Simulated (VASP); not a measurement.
Consider the following.

```yaml
crystal:
  lattice:
    - [0.00000, 2.24856, 2.24856]
    - [2.24856, 0.00000, 2.24856]
    - [2.24856, 2.24856, 0.00000]
  atoms:
    - { symbol: Nb, position: [0.00000, 0.00000, 0.00000] }
    - { symbol: N, position: [0.50000, 0.50000, 0.50000] }
```

The numbers are results of r2SCAN meta-GGA, VASP's PBE PAW potentials (set 64) (plane waves; VASP 6.6.1), not measurements. Settings: 520 eV cut-off, 14×14×14 Γ-centred mesh, first-order Methfessel-Paxton smearing of 0.10 eV, potentials Nb_sv N.

Question: The job: NbN (rock salt), 2 atoms, r2SCAN, static run, 520 eV, 14×14×14 Γ-centred mesh. Roughly how much core time does it take on a busy server core?

Answer: About 2 core-minutes (one run on a shared machine, a rough figure). It had 104 irreducible k-points, 13 bands, up to 624 plane waves and 24 electronic steps.

The compound is NbN in the rock salt structure, the cubic δ form, which competes with hexagonal ones. This cell is one point of a volume scan, at 1.06 of the reference volume.
